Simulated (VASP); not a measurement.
# LaAg3 (Fm-3m) in VASP: notebook

LaAg3 is run at these levels: PBEsol; tasks: single point.

Program: VASP 6.6.1. These are calculated values, not measurements. Logs are shortened: lines on timing, memory, paths and dates and some standing lists are left out, and cuts for length are marked.

## Step 1: The cell of the first run

Symmetry: Fm-3m, No. 225, cubic system. Conventional cell: a = 7.045 Å, b = 7.045 Å, c = 7.045 Å, α = 90.00°, β = 90.00°, γ = 90.00°. Within 4.0 Å of La (site symmetry m-3m) lie 14 Ag at 3.05 to 3.52 Å. Ag (site symmetry m-3m) has 8 Ag at 3.05 Å and 6 La at 3.52 Å within 4.0 Å. Ag (site symmetry -43m) has 4 La at 3.05 Å and 10 Ag at 3.05 to 3.52 Å within 4.0 Å.

## Step 2: Single point, PBEsol

File INCAR:

```
SYSTEM = LaAg3
ALGO = Normal ; EDIFF = 1E-6
ENCUT = 630 ; GGA = PS
GGA_COMPAT = .FALSE. ; ISIF = 2
ISMEAR = -1 ; LASPH = .TRUE.
LCHARG = .TRUE. ; LELF = .TRUE.
LMAXMIX = 6 ; LREAL = .FALSE.
LVHAR = .TRUE. ; LWAVE = .FALSE.
NBANDS = 42 ; NELM = 200
PREC = Accurate ; SIGMA = 0.1
```

File KPOINTS:

```
k-points
0
G
  5 5 5
  0 0 0
```

File POSCAR:

```
LaAg3
1.0
    0.0000000000      3.5223827220      3.5223827220
    3.5223827220      0.0000000000      3.5223827220
    3.5223827220      3.5223827220      0.0000000000
La Ag
1 3
Direct
    0.0000000000      0.0000000000      0.0000000000
    0.5000000000      0.5000000000      0.5000000000
    0.2500000000      0.2500000000      0.2500000000
    0.7500000000      0.7500000000      0.7500000000
```

Potentials or basis: VASP PAW PBE potentials, release 64 (La, Ag_sv_GW).

On the command line:

```console
cat potpaw_PBE.64/La/POTCAR potpaw_PBE.64/Ag_sv_GW/POTCAR > POTCAR
mpirun -np 1 vasp_std > vasp.out
```

OUTCAR:

```text
SYSTEM = LaAg3
   EDIFF = 1E-6
   ENCUT = 630
   GGA = PS
   ISIF = 2
   ISMEAR = -1
   LASPH = .TRUE.
   LREAL = .FALSE.
   NELM = 200
   PREC = Accurate

 ion  position               nearest neighbor table
   1  0.000  0.000  0.000-   3 3.05   4 3.05   4 3.05   4 3.05   4 3.05   3 3.05   3 3.05   3 3.05

   2  0.500  0.500  0.500-
   3  0.250  0.250  0.250-   1 3.05   1 3.05   1 3.05   1 3.05
   4  0.750  0.750  0.750-   1 3.05   1 3.05   1 3.05   1 3.05

  LATTYP: Found a face centered cubic cell.
 ALAT       =     7.0447654440

  Lattice vectors:

 A1 = (   0.0000000000,   3.5223827220,   3.5223827220)
 A2 = (   3.5223827220,   0.0000000000,   3.5223827220)
 A3 = (   3.5223827220,   3.5223827220,   0.0000000000)

Analysis of symmetry for initial positions (statically):
=====================================================================
 Subroutine PRICEL returns:
 Original cell was already a primitive cell.

 Routine SETGRP: Setting up the symmetry group for a
 face centered cubic supercell.

 Subroutine GETGRP returns: Found 48 space group operations
 (whereof 48 operations were pure point group operations)
 out of a pool of 48 trial point group operations.

The static configuration has the point symmetry O_h .

Analysis of symmetry for dynamics (positions and initial velocities):
=====================================================================
 Subroutine PRICEL returns:
 Original cell was already a primitive cell.

 Routine SETGRP: Setting up the symmetry group for a
 face centered cubic supercell.

 Subroutine GETGRP returns: Found 48 space group operations
 (whereof 48 operations were pure point group operations)
 out of a pool of 48 trial point group operations.

The dynamic configuration has the point symmetry O_h .

 Subroutine INISYM returns: Found 48 space group operations
 (whereof 48 operations are pure point group operations),
 and found     1 'primitive' translations

----------------------------------------------------------------------------------------

                                     Primitive cell

  volume of cell :      87.4057

  direct lattice vectors                    reciprocal lattice vectors
     0.000000000  3.522382722  3.522382722    -0.141949368  0.141949368  0.141949368
     3.522382722  0.000000000  3.522382722     0.141949368 -0.141949368  0.141949368
     3.522382722  3.522382722  0.000000000     0.141949368  0.141949368 -0.141949368

  length of vectors
     4.981401417  4.981401417  4.981401417     0.245863517  0.245863517  0.245863517

  position of ions in fractional coordinates (direct lattice)
     0.000000000  0.000000000  0.000000000
     0.500000000  0.500000000  0.500000000
     0.250000000  0.250000000  0.250000000
     0.750000000  0.750000000  0.750000000

  ion indices of the primitive-cell ions
   primitive index   ion index
                 1           1
                 2           2
                 3           3
                 4           4

----------------------------------------------------------------------------------------

 KPOINTS: k-points

Automatic generation of k-mesh.
 Grid dimensions read from file:
 generate k-points for:    5    5    5

 Generating k-lattice:

  Cartesian coordinates                     Fractional coordinates (reciprocal lattice)
    -0.028389874  0.028389874  0.028389874     0.200000000  0.000000000  0.000000000
     0.028389874 -0.028389874  0.028389874     0.000000000  0.200000000  0.000000000
     0.028389874  0.028389874 -0.028389874     0.000000000  0.000000000  0.200000000

  Length of vectors
     0.049172703  0.049172703  0.049172703

  Shift w.r.t. Gamma in fractional coordinates (k-lattice)
     0.000000000  0.000000000  0.000000000

 Subroutine IBZKPT returns following result:
 ===========================================

 Found     10 irreducible k-points:

 Following reciprocal coordinates:
            Coordinates               Weight
  0.000000  0.000000  0.000000      1.000000
  0.200000  0.000000  0.000000      8.000000
  0.400000  0.000000  0.000000      8.000000
  0.200000  0.200000  0.000000      6.000000
  0.400000  0.200000  0.000000     24.000000
 -0.400000  0.200000  0.000000     24.000000
 -0.200000  0.200000  0.000000     12.000000
  0.400000  0.400000  0.000000      6.000000
 -0.400000  0.400000  0.000000     12.000000
 -0.400000  0.400000  0.200000     24.000000
   k-points           NKPTS =     10   k-points in BZ     NKDIM =     10   number of bands    NBANDS=     42
   number of dos      NEDOS =    301   number of ions     NIONS =      4
   total plane-waves  NPLWV =  74088
   dimension x,y,z NGX =    42 NGY =   42 NGZ =   42
   dimension x,y,z NGXF=    84 NGYF=   84 NGZF=   84
   ions per type =               1   3
   NGX,Y,Z   is equivalent  to a cutoff of  14.02, 14.02, 14.02 a.u.
   NGXF,Y,Z  is equivalent  to a cutoff of  28.03, 28.03, 28.03 a.u.
 SYSTEM =  LaAg3
   PREC   = accura    normal or accurate (medium, high low for compatibility)
   ISTART =      0    job   : 0-new  1-cont  2-samecut
   ICHARG =      2    charge: 1-file 2-atom 10-const
   ISPIN  =      1    spin polarized calculation?
   LNONCOLLINEAR =      F non collinear calculations
   LSORBIT =      F    spin-orbit coupling
   LASPH  =      T    aspherical Exc in radial PAW
   ENCUT  =  630.0 eV  46.30 Ry    6.80 a.u.  10.19 10.19 10.19*2*pi/ulx,y,z
   NELM   =    200;   NELMIN=  2; NELMDL= -5     # of ELM steps
   EDIFF  = 0.1E-05   stopping-criterion for ELM
   LREAL  =      F    real-space projection
   EDIFFG = 0.1E-04   stopping-criterion for IOM
   NSW    =      0    number of steps for IOM
   IBRION =     -1    ionic relax: 0-MD 1-quasi-New 2-CG
   NFREE  =      0    steps in history (QN), initial steepest desc. (CG)
   ISIF   =      2    stress and relaxation
   ISYM   =      2    0-nonsym 1-usesym 2-fastsym
   POTIM  = 0.5000    time-step for ionic-motion
   TEBEG  =    0.0;   TEEND  =   0.0 temperature during run
   PSTRESS=    0.0 pullay stress
   NELECT =      68.0000    total number of electrons
   NUPDOWN=      -1.0000    fix difference up-down
   EMIN   =  10.00;   EMAX   =-10.00  energy-range for DOS
   EFERMI =   0.00;   METHOD = LEGACY
   ISMEAR =    -1;   SIGMA  =   0.10  broadening in eV -4-tet -1-fermi 0-gaus
   EFERMI_NEDOS =   21; number of points for ismear=-14 and -15
   IALGO  =     38    algorithm
   IMIX   =      4    mixing-type and parameters
     AMIX     =   0.40;   BMIX     =  1.00
     AMIX_MAG =   1.60;   BMIX_MAG =  1.00
  volume/ion in A,a.u.               =      21.85       147.46
  Fermi-wavevector in a.u.,A,eV,Ry     =   1.505675  2.845313 30.845189  2.267057
  Thomas-Fermi vector in A             =   2.616493
   LORBIT       =      0    0 simple, 1 ext, 2 COOP (PROOUT), +10 PAW based schemes
   GGA     = PS    functional components
   LHFCALC =     F    Hartree Fock is set to
   AEXX    =    0.0000 exact exchange contribution
   IVDW    =     0    specifies the selected vdW correction
   LEPSILON=     F    determine dielectric tensor
   LRPA    =     F    only Hartree local field effects (RPA)
 non-spin polarized calculation
  energy-cutoff  :      630.00
  volume of cell :       87.41
 maximum number of plane-waves:      3170
 NGX is ok and might be reduce to    42
   NGX = 21   NGY = 21   NGZ = 21

 number of electron      68.0000028 magnetization

 Free energy of the ion-electron system (eV)
  ---------------------------------------------------
  ext. energy  EPLUGINS =         0.00000000
  ---------------------------------------------------
  free energy    TOTEN  =        -9.72440423 eV

  energy without entropy =       -9.65081189  energy(sigma->0) =       -9.68760806

 E-fermi :   7.4163     XC(G=0): -11.5275

 val. band max:        7.3004400344   @ k =  -0.4000   0.4000   0.2000
 cond. band min:       7.5556881814   @ k =   0.2000   0.2000   0.0000
 fundamental gap:      0.2552481470
 Fermi energy:         7.4162968762

 k-point     1 :       0.0000    0.0000    0.0000
  band No.  band energies     occupation
      1     -84.7827      2.00000
      2     -84.7820      2.00000
      3     -84.3497      2.00000
      4     -48.2693      2.00000
      5     -48.2693      2.00000
      6     -48.2693      2.00000
[... 34 lines left out ...]
     41       9.6135      0.00000
     42       9.6135      0.00000

 k-point     2 :       0.2000    0.0000    0.0000
  band No.  band energies     occupation
      1     -84.7826      2.00000
      2     -84.7820      2.00000
      3     -84.3497      2.00000
      4     -48.2691      2.00000
      5     -48.2688      2.00000
      6     -48.2688      2.00000
[... 34 lines left out ...]
     41       9.6484      0.00000
     42       9.6484      0.00000

 k-point     3 :       0.4000    0.0000    0.0000
  band No.  band energies     occupation
      1     -84.7825      2.00000
      2     -84.7822      2.00000
      3     -84.3497      2.00000
      4     -48.2678      2.00000
      5     -48.2677      2.00000
      6     -48.2677      2.00000
[... 34 lines left out ...]
     41       9.6773      0.00000
     42       9.6775      0.00000

 k-point     4 :       0.2000    0.2000    0.0000
  band No.  band energies     occupation
      1     -84.7826      2.00000
      2     -84.7821      2.00000
      3     -84.3497      2.00000
      4     -48.2699      2.00000
      5     -48.2699      2.00000
      6     -48.2669      2.00000
[... 214 lines left out ...]
     41       9.6589      0.00000
     42       9.8168      0.00000

 k-point     9 :      -0.4000    0.4000    0.0000
  band No.  band energies     occupation
      1     -84.7824      2.00000
      2     -84.7823      2.00000
      3     -84.3497      2.00000
      4     -48.2709      2.00000
      5     -48.2704      2.00000
      6     -48.2698      2.00000
[... 34 lines left out ...]
     41       9.6252      0.00000
     42       9.7378      0.00000

 k-point    10 :      -0.4000    0.4000    0.2000
  band No.  band energies     occupation
      1     -84.7824      2.00000
      2     -84.7823      2.00000
      3     -84.3497      2.00000
      4     -48.2710      2.00000
      5     -48.2698      2.00000
      6     -48.2681      2.00000
[... 34 lines left out ...]
     41       9.6312      0.00000
     42       9.6685      0.00000

------------------------ aborting loop because EDIFF is reached ----------------------------------------

  FORCE on cell =-STRESS in cart. coord.  units (eV):
  Direction    XX          YY          ZZ          XY          YZ          ZX
  --------------------------------------------------------------------------------------
  -------------------------------------------------------------------------------------
  Total       -0.1318745     -0.1318745     -0.1318745      0.0000000      0.0000000     -0.0000000
  in kB       -2.4173072     -2.4173072     -2.4173072      0.0000000      0.0000000     -0.0000000
  external PRESSURE =      -2.4173072 kB  Pullay stress =       0.0000000 kB

 VOLUME and BASIS-vectors are now :
 -----------------------------------------------------------------------------
  energy-cutoff  :      630.00
  volume of cell :       87.41
      direct lattice vectors                 reciprocal lattice vectors
     0.000000000  3.522382722  3.522382722    -0.141949368  0.141949368  0.141949368
     3.522382722  0.000000000  3.522382722     0.141949368 -0.141949368  0.141949368
     3.522382722  3.522382722  0.000000000     0.141949368  0.141949368 -0.141949368

 POSITION                                       TOTAL-FORCE (eV/Angst)
 -----------------------------------------------------------------------------------
      0.00000      0.00000      0.00000         0.000000      0.000000      0.000000
      3.52238      3.52238      3.52238         0.000000      0.000000      0.000000
      1.76119      1.76119      1.76119         0.000000      0.000000      0.000000
      5.28357      5.28357      5.28357        -0.000000     -0.000000     -0.000000
 -----------------------------------------------------------------------------------
    total drift:                               -0.000000     -0.000000      0.000000

  FREE ENERGIE OF THE ION-ELECTRON SYSTEM (eV)
  ---------------------------------------------------
  free  energy   TOTEN  =        -9.7244042280 eV

  energy  without entropy=       -9.6508118866  energy(sigma->0) =       -9.68760806
```

Run time: 2.4 min. Hardware: 1 thread of Intel Xeon Platinum 8559C (Emerald Rapids), shared host; peak memory 0.29 GiB.

What came out:

| Item | Value |
| --- | --- |
| Free energy | -9.7244 eV |
| Pressure | -0.2 GPa |
| Band gap on the k mesh | zero (bands 34 and 35 overlap by 0.66 eV) |

Caveat: the PAW data sets were made with another functional, which shifts forces and pressure a little; spin-orbit coupling is left out, which moves the levels of the heavy elements.

## Step 3: Single point, PBEsol

This run uses another cell than the first one, of 21.80 Å³/atom.

File INCAR:

```
SYSTEM = LaAg3
PREC = Accurate ; ENCUT = 630
EDIFF = 1E-6 ; ISMEAR = -1
SIGMA = 0.1 ; LREAL = .FALSE.
LASPH = .TRUE. ; NELM = 200
ALGO = Normal ; ISIF = 2
LWAVE = .FALSE. ; LCHARG = .FALSE.
GGA = PS ; NBANDS = 42
GGA_COMPAT = .FALSE. ; LMAXMIX = 6
```

File KPOINTS:

```
regular mesh
0
G
  6 6 6
  0 0 0
```

File POSCAR:

```
LaAg3
1.0
    0.0000000000      3.5195394039      3.5195394039
    3.5195394039      0.0000000000      3.5195394039
    3.5195394039      3.5195394039      0.0000000000
La Ag
1 3
Direct
    0.0000000000      0.0000000000      0.0000000000
    0.5000000000      0.5000000000      0.5000000000
    0.2500000000      0.2500000000      0.2500000000
    0.7500000000      0.7500000000      0.7500000000
```

Potentials or basis: VASP PAW PBE potentials, release 64 (La, Ag_sv_GW).

On the command line:

```console
cat potpaw_PBE.64/La/POTCAR potpaw_PBE.64/Ag_sv_GW/POTCAR > POTCAR
mpirun -np 1 vasp_std > vasp.out
```

OUTCAR:

```text
SYSTEM = LaAg3
   PREC = Accurate
   ENCUT = 630
   EDIFF = 1E-6
   ISMEAR = -1
   LREAL = .FALSE.
   LASPH = .TRUE.
   NELM = 200
   ISIF = 2
   GGA = PS

 ion  position               nearest neighbor table
   1  0.000  0.000  0.000-   4 3.05   4 3.05   4 3.05   3 3.05   4 3.05   3 3.05   3 3.05   3 3.05

   2  0.500  0.500  0.500-
   3  0.250  0.250  0.250-   1 3.05   1 3.05   1 3.05   1 3.05
   4  0.750  0.750  0.750-   1 3.05   1 3.05   1 3.05   1 3.05

  LATTYP: Found a face centered cubic cell.
 ALAT       =     7.0390788078

  Lattice vectors:

 A1 = (   0.0000000000,   3.5195394039,   3.5195394039)
 A2 = (   3.5195394039,   0.0000000000,   3.5195394039)
 A3 = (   3.5195394039,   3.5195394039,   0.0000000000)

Analysis of symmetry for initial positions (statically):
=====================================================================
 Subroutine PRICEL returns:
 Original cell was already a primitive cell.

 Routine SETGRP: Setting up the symmetry group for a
 face centered cubic supercell.

 Subroutine GETGRP returns: Found 48 space group operations
 (whereof 48 operations were pure point group operations)
 out of a pool of 48 trial point group operations.

The static configuration has the point symmetry O_h .

Analysis of symmetry for dynamics (positions and initial velocities):
=====================================================================
 Subroutine PRICEL returns:
 Original cell was already a primitive cell.

 Routine SETGRP: Setting up the symmetry group for a
 face centered cubic supercell.

 Subroutine GETGRP returns: Found 48 space group operations
 (whereof 48 operations were pure point group operations)
 out of a pool of 48 trial point group operations.

The dynamic configuration has the point symmetry O_h .

[... 107 lines left out ...]
   EFERMI =   0.00;   METHOD = LEGACY
   ISMEAR =    -1;   SIGMA  =   0.10  broadening in eV -4-tet -1-fermi 0-gaus
   EFERMI_NEDOS =   21; number of points for ismear=-14 and -15
   IALGO  =     38    algorithm
   IMIX   =      4    mixing-type and parameters
     AMIX     =   0.40;   BMIX     =  1.00
     AMIX_MAG =   1.60;   BMIX_MAG =  1.00
  volume/ion in A,a.u.               =      21.80       147.10
  Fermi-wavevector in a.u.,A,eV,Ry     =   1.506891  2.847612 30.895047  2.270722
  Thomas-Fermi vector in A             =   2.617549
   LORBIT       =      0    0 simple, 1 ext, 2 COOP (PROOUT), +10 PAW based schemes
   GGA     = PS    functional components
   LHFCALC =     F    Hartree Fock is set to
   AEXX    =    0.0000 exact exchange contribution
   IVDW    =     0    specifies the selected vdW correction
   LEPSILON=     F    determine dielectric tensor
   LRPA    =     F    only Hartree local field effects (RPA)
 non-spin polarized calculation
  energy-cutoff  :      630.00
  volume of cell :       87.19
 maximum number of plane-waves:      3143
 NGX is ok and might be reduce to    42
   NGX = 21   NGY = 21   NGZ = 21

 number of electron      68.0000029 magnetization

 Free energy of the ion-electron system (eV)
  ---------------------------------------------------
  ext. energy  EPLUGINS =         0.00000000
  ---------------------------------------------------
  free energy    TOTEN  =        -9.72808546 eV

  energy without entropy =       -9.65216982  energy(sigma->0) =       -9.69012764

 E-fermi :   7.4669     XC(G=0): -11.5415

 val. band max:        7.3943530691   @ k =  -0.3333   0.3333   0.1667
 cond. band min:       7.4927004605   @ k =   0.3333   0.1667   0.0000
 fundamental gap:      0.0983473914
 Fermi energy:         7.4668745016

 k-point     1 :       0.0000    0.0000    0.0000
  band No.  band energies     occupation
      1     -84.7726      2.00000
      2     -84.7718      2.00000
      3     -84.3388      2.00000
      4     -48.2589      2.00000
      5     -48.2589      2.00000
      6     -48.2589      2.00000
[... 709 lines left out ...]
     41       9.6455      0.00000
     42       9.7246      0.00000

------------------------ aborting loop because EDIFF is reached ----------------------------------------

  FORCE on cell =-STRESS in cart. coord.  units (eV):
  Direction    XX          YY          ZZ          XY          YZ          ZX
  --------------------------------------------------------------------------------------
  -------------------------------------------------------------------------------------
  Total       -0.0915989     -0.0915989     -0.0915989      0.0000000      0.0000000     -0.0000000
  in kB       -1.6831128     -1.6831128     -1.6831128      0.0000000      0.0000000     -0.0000000
  external PRESSURE =      -1.6831128 kB  Pullay stress =       0.0000000 kB

 VOLUME and BASIS-vectors are now :
 -----------------------------------------------------------------------------
  energy-cutoff  :      630.00
  volume of cell :       87.19
      direct lattice vectors                 reciprocal lattice vectors
     0.000000000  3.519539404  3.519539404    -0.142064044  0.142064044  0.142064044
     3.519539404  0.000000000  3.519539404     0.142064044 -0.142064044  0.142064044
     3.519539404  3.519539404  0.000000000     0.142064044  0.142064044 -0.142064044

 POSITION                                       TOTAL-FORCE (eV/Angst)
 -----------------------------------------------------------------------------------
      0.00000      0.00000      0.00000         0.000000      0.000000      0.000000
      3.51954      3.51954      3.51954         0.000000      0.000000      0.000000
      1.75977      1.75977      1.75977        -0.000000     -0.000000     -0.000000
      5.27931      5.27931      5.27931         0.000000      0.000000      0.000000
 -----------------------------------------------------------------------------------
    total drift:                               -0.000000     -0.000000      0.000000

  FREE ENERGIE OF THE ION-ELECTRON SYSTEM (eV)
  ---------------------------------------------------
  free  energy   TOTEN  =        -9.7280854565 eV

  energy  without entropy=       -9.6521698157  energy(sigma->0) =       -9.69012764
```

Wall time 2.1 min (1 thread of Intel Xeon 6975P-C (Granite Rapids), shared host); peak memory 0.31 GiB.

Results:

```yaml
Free_energy: -9.7281 eV
Pressure: -0.2 GPa
Band_gap_on_the_k_mesh: zero (bands 34 and 35 overlap by 0.97 eV)
```

Caveat: the PAW data sets were made with another functional, which shifts forces and pressure a little; spin-orbit coupling is left out, which moves the levels of the heavy elements.

The gap in the log of VASP goes by the Fermi energy; the results here count the filled bands.